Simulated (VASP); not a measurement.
# K2Li2SeCl (a cell with a defect) in VASP: a series of runs

The runs below take K2Li2SeCl (a cell with a defect) through single point, molecular dynamics, with PBE.

Program: VASP 6.6.1. These are calculated values, not measurements. Logs are shortened: lines on timing, memory, paths and dates and some standing lists are left out, and cuts for length are marked.

### Step 1. Starting point

The cell holds a defect, 6 atoms: a = 4.546 Å, b = 4.494 Å, c = 7.253 Å, α = 89.12°, β = 92.49°, γ = 90.22°.

The cell was built by a generator and needn't be a form met in nature.

### Step 2. Single point, PBE

Contents of INCAR:

```
  PREC = Accurate
  ENCUT = 520
  EDIFF = 1E-7
  ISMEAR = -1
  SIGMA = 0.05
  LREAL = False
  LASPH = True
  NELM = 100
  ALGO = Normal
  ISIF = 2
  LWAVE = False
  LCHARG = True
  GGA = PE
  LELF = True
  LVHAR = True
  NBANDS = 28
```

Contents of KPOINTS:

```
Automatic mesh
0
Gamma
  3 3 2
```

Contents of POSCAR:

```
K2Li2SeCl
1.0
    4.5451210000     -0.0081310000     -0.0985120000
   -0.0081310000      4.4934750000      0.0345350000
   -0.1579210000      0.0553610000      7.2513760000
Li K Se Cl
2 2 1 1
Direct
    0.7189538951      0.2837553740      0.0017365110
    0.2857181838      0.7286617272      0.9947060168
    0.2516441209      0.2433124920      0.6368475678
    0.7288214370      0.7398478231      0.3539739234
    0.2610507141      0.2385170221      0.2146877286
    0.7350958370      0.7401323330      0.8048613520
```

Potentials or basis: VASP PAW PBE potentials, release 64 (Li_sv, K_sv, Se, Cl).

The run is started by

```bash
$ cat potpaw_PBE.64/Li_sv/POTCAR potpaw_PBE.64/K_sv/POTCAR potpaw_PBE.64/Se/POTCAR potpaw_PBE.64/Cl/POTCAR > POTCAR
$ mpirun -np 1 vasp_std > vasp.out
```

OUTCAR:

```text
PREC = Accurate
   ENCUT = 520
   EDIFF = 1E-7
   ISMEAR = -1
   LREAL = False
   LASPH = True
   NELM = 100
   ISIF = 2
   GGA = PE

 ion  position               nearest neighbor table
   1  0.719  0.284  0.002-   6 2.48   5 2.65
   2  0.286  0.729  0.995-   6 2.51
   3  0.252  0.243  0.637-   5 3.06   4 3.76   4 3.78
   4  0.729  0.740  0.354-   5 3.22   5 3.23   3 3.76   3 3.78
   5  0.261  0.239  0.215-   1 2.65   3 3.06   4 3.22   4 3.23
   6  0.735  0.740  0.805-   1 2.48   2 2.51

  LATTYP: Found a triclinic cell.
 ALAT       =     7.2533066787
 B/A-ratio  =     0.6267756119
 C/A-ratio  =     0.6195264125
 COS(alpha) =     0.0037640358
 COS(beta)  =     0.0153549802
 COS(gamma) =     0.0434441194

  Lattice vectors:

 A1 = (   0.1579210000,  -0.0553610000,  -7.2513760000)
 A2 = (   4.5451210000,  -0.0081310000,  -0.0985120000)
 A3 = (   0.0081310000,  -4.4934750000,  -0.0345350000)

Analysis of symmetry for initial positions (statically):
=====================================================================
 Subroutine PRICEL returns:
 Original cell was already a primitive cell.

 Routine SETGRP: Setting up the symmetry group for a
 triclinic supercell.

 Subroutine GETGRP returns: Found  1 space group operations
 (whereof  1 operations were pure point group operations)
 out of a pool of  2 trial point group operations.

The static configuration has the point symmetry C_1 .

Analysis of symmetry for dynamics (positions and initial velocities):
=====================================================================
 Subroutine PRICEL returns:
 Original cell was already a primitive cell.

 Routine SETGRP: Setting up the symmetry group for a
 triclinic supercell.

 Subroutine GETGRP returns: Found  1 space group operations
 (whereof  1 operations were pure point group operations)
 out of a pool of  2 trial point group operations.

The dynamic configuration has the point symmetry C_1 .

 Subroutine INISYM returns: Found  1 space group operations
 (whereof  1 operations are pure point group operations),
 and found     1 'primitive' translations

----------------------------------------------------------------------------------------

                                     Primitive cell

  volume of cell :     148.0187

  direct lattice vectors                    reciprocal lattice vectors
     4.545121000 -0.008131000 -0.098512000     0.220120634  0.000361489  0.004791044
    -0.008131000  4.493475000  0.034535000     0.000361490  0.222558565 -0.001691262
    -0.157921000  0.055361000  7.251376000     0.002988680 -0.001055034  0.137978003

  length of vectors
     4.546195732  4.493615065  7.253306679     0.220173064  0.222565284  0.138014401

  position of ions in fractional coordinates (direct lattice)
     0.718953895  0.283755374  0.001736511
     0.285718184  0.728661727  0.994706017
     0.251644121  0.243312492  0.636847568
     0.728821437  0.739847823  0.353973923
     0.261050714  0.238517022  0.214687729
     0.735095837  0.740132333  0.804861352

  ion indices of the primitive-cell ions
   primitive index   ion index
                 1           1
                 2           2
                 3           3
                 4           4
                 5           5
                 6           6

----------------------------------------------------------------------------------------

 KPOINTS: Automatic mesh

Automatic generation of k-mesh.
 Grid dimensions read from file:
 generate k-points for:    3    3    2

 Generating k-lattice:

  Cartesian coordinates                     Fractional coordinates (reciprocal lattice)
     0.073373545  0.000120496  0.001597015     0.333333333  0.000000000  0.000000000
     0.000120497  0.074186188 -0.000563754     0.000000000  0.333333333  0.000000000
     0.001494340 -0.000527517  0.068989002     0.000000000  0.000000000  0.500000000

  Length of vectors
     0.073391021  0.074188428  0.069007200

  Shift w.r.t. Gamma in fractional coordinates (k-lattice)
     0.000000000  0.000000000  0.000000000

 Subroutine IBZKPT returns following result:
 ===========================================

 Found     10 irreducible k-points:

 Following reciprocal coordinates:
            Coordinates               Weight
  0.000000  0.000000  0.000000      1.000000
  0.333333 -0.000000  0.000000      2.000000
 -0.000000  0.333333  0.000000      2.000000
  0.333333  0.333333  0.000000      2.000000
 -0.333333  0.333333  0.000000      2.000000
  0.000000 -0.000000  0.500000      1.000000
  0.333333 -0.000000  0.500000      2.000000
  0.000000  0.333333  0.500000      2.000000
  0.333333  0.333333  0.500000      2.000000
 -0.333333  0.333333  0.500000      2.000000
   k-points           NKPTS =     10   k-points in BZ     NKDIM =     10   number of bands    NBANDS=     28
   number of dos      NEDOS =    301   number of ions     NIONS =      6
   total plane-waves  NPLWV =  69984
   dimension x,y,z NGX =    36 NGY =   36 NGZ =   54
   dimension x,y,z NGXF=    72 NGYF=   72 NGZF=  108
   ions per type =               2   2   1   1
   NGX,Y,Z   is equivalent  to a cutoff of  13.16, 13.32, 12.38 a.u.
   NGXF,Y,Z  is equivalent  to a cutoff of  26.33, 26.64, 24.75 a.u.
 SYSTEM =  unknown system
   PREC   = accura    normal or accurate (medium, high low for compatibility)
   ISTART =      0    job   : 0-new  1-cont  2-samecut
   ICHARG =      2    charge: 1-file 2-atom 10-const
   ISPIN  =      1    spin polarized calculation?
   LNONCOLLINEAR =      F non collinear calculations
   LSORBIT =      F    spin-orbit coupling
   LASPH  =      T    aspherical Exc in radial PAW
   ENCUT  =  520.0 eV  38.22 Ry    6.18 a.u.   8.45  8.36 13.49*2*pi/ulx,y,z
   NELM   =    100;   NELMIN=  2; NELMDL= -5     # of ELM steps
   EDIFF  = 0.1E-06   stopping-criterion for ELM
   LREAL  =      F    real-space projection
   EDIFFG = 0.1E-05   stopping-criterion for IOM
   NSW    =      0    number of steps for IOM
   IBRION =     -1    ionic relax: 0-MD 1-quasi-New 2-CG
   NFREE  =      0    steps in history (QN), initial steepest desc. (CG)
   ISIF   =      2    stress and relaxation
   ISYM   =      2    0-nonsym 1-usesym 2-fastsym
   POTIM  = 0.5000    time-step for ionic-motion
   TEBEG  =    0.0;   TEEND  =   0.0 temperature during run
   PSTRESS=    0.0 pullay stress
   NELECT =      37.0000    total number of electrons
   NUPDOWN=      -1.0000    fix difference up-down
   EMIN   =  10.00;   EMAX   =-10.00  energy-range for DOS
   EFERMI =   0.00;   METHOD = LEGACY
   ISMEAR =    -1;   SIGMA  =   0.05  broadening in eV -4-tet -1-fermi 0-gaus
   EFERMI_NEDOS =   21; number of points for ismear=-14 and -15
   IALGO  =     38    algorithm
   IMIX   =      4    mixing-type and parameters
     AMIX     =   0.40;   BMIX     =  1.00
     AMIX_MAG =   1.60;   BMIX_MAG =  1.00
  volume/ion in A,a.u.               =      24.67       166.48
  Fermi-wavevector in a.u.,A,eV,Ry     =   1.031264  1.948807 14.469873  1.063506
  Thomas-Fermi vector in A             =   2.165404
   LORBIT       =      0    0 simple, 1 ext, 2 COOP (PROOUT), +10 PAW based schemes
   GGA     = PE    functional components
   LHFCALC =     F    Hartree Fock is set to
   AEXX    =    0.0000 exact exchange contribution
   IVDW    =     0    specifies the selected vdW correction
   LEPSILON=     F    determine dielectric tensor
   LRPA    =     F    only Hartree local field effects (RPA)
 non-spin polarized calculation
  energy-cutoff  :      520.00
  volume of cell :      148.02
 maximum number of plane-waves:      4001
 NGX is ok and might be reduce to    36
   NGX = 17   NGY = 17   NGZ = 27

 number of electron      36.9999988 magnetization

 Free energy of the ion-electron system (eV)
  ---------------------------------------------------
  ext. energy  EPLUGINS =         0.00000000
  ---------------------------------------------------
  free energy    TOTEN  =       -17.02881760 eV

  energy without entropy =      -16.99701109  energy(sigma->0) =      -17.01291435

 E-fermi :   3.9871     XC(G=0):  -8.0823

 val. band max:        3.7690084116   @ k =  -0.0000   0.3333   0.0000
 cond. band min:       4.0028928346   @ k =   0.3333  -0.0000   0.5000
 fundamental gap:      0.2338844231
 Fermi energy:         3.9870677060

 k-point     1 :       0.0000    0.0000    0.0000
  band No.  band energies     occupation
      1     -44.6973      2.00000
      2     -44.6839      2.00000
      3     -28.7481      2.00000
      4     -28.6150      2.00000
      5     -14.3486      2.00000
      6     -12.3174      2.00000
[... 20 lines left out ...]
     27       7.6199      0.00000
     28       8.5413      0.00000

 k-point     2 :       0.3333   -0.0000    0.0000
  band No.  band energies     occupation
      1     -44.6961      2.00000
      2     -44.6850      2.00000
      3     -28.7436      2.00000
      4     -28.6158      2.00000
      5     -14.3513      2.00000
      6     -12.3883      2.00000
[... 20 lines left out ...]
     27       7.9925      0.00000
     28       8.0719      0.00000

 k-point     3 :      -0.0000    0.3333    0.0000
  band No.  band energies     occupation
      1     -44.6958      2.00000
      2     -44.6852      2.00000
      3     -28.7433      2.00000
      4     -28.6154      2.00000
      5     -14.3484      2.00000
      6     -12.3895      2.00000
[... 20 lines left out ...]
     27       7.9525      0.00000
     28       8.1558      0.00000

 k-point     4 :       0.3333    0.3333    0.0000
  band No.  band energies     occupation
      1     -44.6951      2.00000
      2     -44.6859      2.00000
      3     -28.7408      2.00000
      4     -28.6143      2.00000
      5     -14.3176      2.00000
      6     -12.3686      2.00000
[... 20 lines left out ...]
     27       8.0023      0.00000
     28       8.6239      0.00000

 k-point     5 :      -0.3333    0.3333    0.0000
  band No.  band energies     occupation
      1     -44.6950      2.00000
      2     -44.6859      2.00000
      3     -28.7408      2.00000
      4     -28.6142      2.00000
      5     -14.3170      2.00000
      6     -12.3678      2.00000
[... 20 lines left out ...]
     27       8.0183      0.00000
     28       8.6391      0.00000

 k-point     6 :       0.0000   -0.0000    0.5000
  band No.  band energies     occupation
      1     -44.6972      2.00000
      2     -44.6839      2.00000
      3     -28.7481      2.00000
      4     -28.6150      2.00000
      5     -14.3574      2.00000
      6     -12.3223      2.00000
[... 20 lines left out ...]
     27       7.5557      0.00000
     28       7.8238      0.00000

 k-point     7 :       0.3333   -0.0000    0.5000
  band No.  band energies     occupation
      1     -44.6961      2.00000
      2     -44.6850      2.00000
      3     -28.7436      2.00000
      4     -28.6158      2.00000
      5     -14.3599      2.00000
      6     -12.4035      2.00000
[... 20 lines left out ...]
     27       7.6039      0.00000
     28       7.7814      0.00000

 k-point     8 :       0.0000    0.3333    0.5000
  band No.  band energies     occupation
      1     -44.6958      2.00000
      2     -44.6853      2.00000
      3     -28.7433      2.00000
      4     -28.6154      2.00000
      5     -14.3570      2.00000
      6     -12.4050      2.00000
[... 20 lines left out ...]
     27       7.5781      0.00000
     28       7.8688      0.00000

 k-point     9 :       0.3333    0.3333    0.5000
  band No.  band energies     occupation
      1     -44.6950      2.00000
      2     -44.6859      2.00000
      3     -28.7408      2.00000
      4     -28.6143      2.00000
      5     -14.3261      2.00000
      6     -12.3773      2.00000
[... 20 lines left out ...]
     27       7.4110      0.00000
     28       8.2063      0.00000

 k-point    10 :      -0.3333    0.3333    0.5000
  band No.  band energies     occupation
      1     -44.6950      2.00000
      2     -44.6859      2.00000
      3     -28.7408      2.00000
      4     -28.6142      2.00000
      5     -14.3255      2.00000
      6     -12.3767      2.00000
[... 20 lines left out ...]
     27       7.5026      0.00000
     28       8.1836      0.00000

------------------------ aborting loop because EDIFF is reached ----------------------------------------

  FORCE on cell =-STRESS in cart. coord.  units (eV):
  Direction    XX          YY          ZZ          XY          YZ          ZX
  --------------------------------------------------------------------------------------
  -------------------------------------------------------------------------------------
  Total        2.0107966      2.3058219      3.3100220     -0.1216617      0.2704498      0.7387923
  in kB       21.7651774     24.9585771     35.8281967     -1.3168858      2.9273913      7.9968035
  external PRESSURE =      27.5173171 kB  Pullay stress =       0.0000000 kB

 VOLUME and BASIS-vectors are now :
 -----------------------------------------------------------------------------
  energy-cutoff  :      520.00
  volume of cell :      148.02
      direct lattice vectors                 reciprocal lattice vectors
     4.545121000 -0.008131000 -0.098512000     0.220120634  0.000361489  0.004791044
    -0.008131000  4.493475000  0.034535000     0.000361490  0.222558565 -0.001691262
    -0.157921000  0.055361000  7.251376000     0.002988680 -0.001055034  0.137978003

 POSITION                                       TOTAL-FORCE (eV/Angst)
 -----------------------------------------------------------------------------------
      3.26515      1.26930     -0.04843         0.340523     -0.275153      0.227381
      1.13561      3.32697      7.21001        -0.373043      0.177909      0.288021
      1.04120      1.12653      4.60163        -0.100306     -0.038452      0.242497
      3.25067      3.33816      2.52055         0.286436      0.061005     -0.047467
      1.15066      1.08153      1.53930        -0.160342      0.073464     -1.220442
      3.20798      3.36435      5.78950         0.006732      0.001226      0.510009
 -----------------------------------------------------------------------------------
    total drift:                                0.000959     -0.000056      0.000209

  FREE ENERGIE OF THE ION-ELECTRON SYSTEM (eV)
  ---------------------------------------------------
  free  energy   TOTEN  =       -17.0288176008 eV

  energy  without entropy=      -16.9970110923  energy(sigma->0) =      -17.01291435
```

It took 54 s on 1 thread of Intel Xeon Platinum 8259CL at 2.50GHz (Skylake/Cascade Lake), shared host; peak memory 0.26 GiB.

What came out:

| Property | Result |
| --- | --- |
| Free energy | -17.0288 eV |
| Largest force | 1.233 eV/Å |
| Band gap on the k mesh | none (metal or under the smearing width) |

Forces in eV/Å, atoms in the order of the input:
```
Li   0.341 -0.275  0.227
Li  -0.373  0.178  0.288
K   -0.100 -0.038  0.242
K    0.286  0.061 -0.047
Se  -0.160  0.073 -1.220
Cl   0.007  0.001  0.510
```

Caveat: the k mesh is coarse (spacing up to 0.47 Å⁻¹), so the values aren't converged; the cutoff is under 1.25 times the usual one of these potentials, so pressure, stress and relaxed cells hold a basis-set (Pulay) error; an odd number of electrons without spin polarisation forces a metal; a magnetic or distorted state may lie lower.

(Part 1 of 2 ends here.)
